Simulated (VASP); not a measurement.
Data:

```xyz
12
Lattice="5.4012 0.0000 0.0000 0.0000 5.4012 0.0000 0.0000 0.0000 5.4012" Properties=species:S:1:pos:R:3 pbc="T T T"
Fe     0.0000     2.7006     2.7006
Fe     2.7006     0.0000     2.7006
Fe     0.0000     0.0000     0.0000
Fe     2.7006     2.7006     0.0000
S      3.3193     4.7826     0.6186
S      0.6186     3.3193     4.7826
S      3.3193     3.3193     3.3193
S      2.0820     2.0820     2.0820
S      4.7826     0.6186     3.3193
S      4.7826     2.0820     0.6186
S      0.6186     4.7826     2.0820
S      2.0820     0.6186     4.7826
```

The numbers are results of r2SCAN meta-GGA, VASP's PBE PAW potentials (set 64) (plane waves; VASP 6.6.1), not measurements. Numerical set-up: 400 eV cut-off, 5×5×5 Γ-centred mesh, tetrahedra with Blöchl corrections, potentials Fe S.

Question: Give the energies of bands 29 to 42 at the high-symmetry points, in eV from the valence-band maximum.

Answer: 
| band | Γ | X | M | R | X1 |
|---|---|---|---|---|---|
| 29 | -0.91 | -0.88 | -0.78 | -1.11 | -0.88 |
| 30 | -0.91 | -0.88 | -0.78 | -1.11 | -0.88 |
| 31 | -0.91 | -0.46 | -0.78 | -1.11 | -0.46 |
| 32 | -0.43 | -0.46 | -0.78 | -1.11 | -0.46 |
| 33 | -0.43 | -0.40 | -0.37 | -0.92 | -0.40 |
| 34 | -0.31 | -0.40 | -0.37 | -0.92 | -0.40 |
| 35 | -0.31 | -0.34 | -0.37 | -0.92 | -0.34 |
| 36 | -0.31 | -0.34 | -0.37 | -0.92 | -0.34 |
| 37 | -0.17 | -0.12 | -0.10 | -0.35 | -0.12 |
| 38 | -0.17 | -0.12 | -0.10 | -0.35 | -0.12 |
| 39 | -0.17 | -0.01 | -0.10 | -0.35 | -0.01 |
| 40 | -0.07 | -0.01 | -0.10 | -0.35 | -0.01 |
| 41 | 0.99 | 2.07 | 2.30 | 2.00 | 2.07 |
| 42 | 2.00 | 2.07 | 2.30 | 2.00 | 2.07 |

The gap is indirect, 0.99 eV, from the valence maximum at Γ-X at 0.86 to the conduction minimum at Γ.

The compound is FeS2 in the pyrite structure. It was relaxed first. The run is not spin-polarised, so no magnetic state was tried.
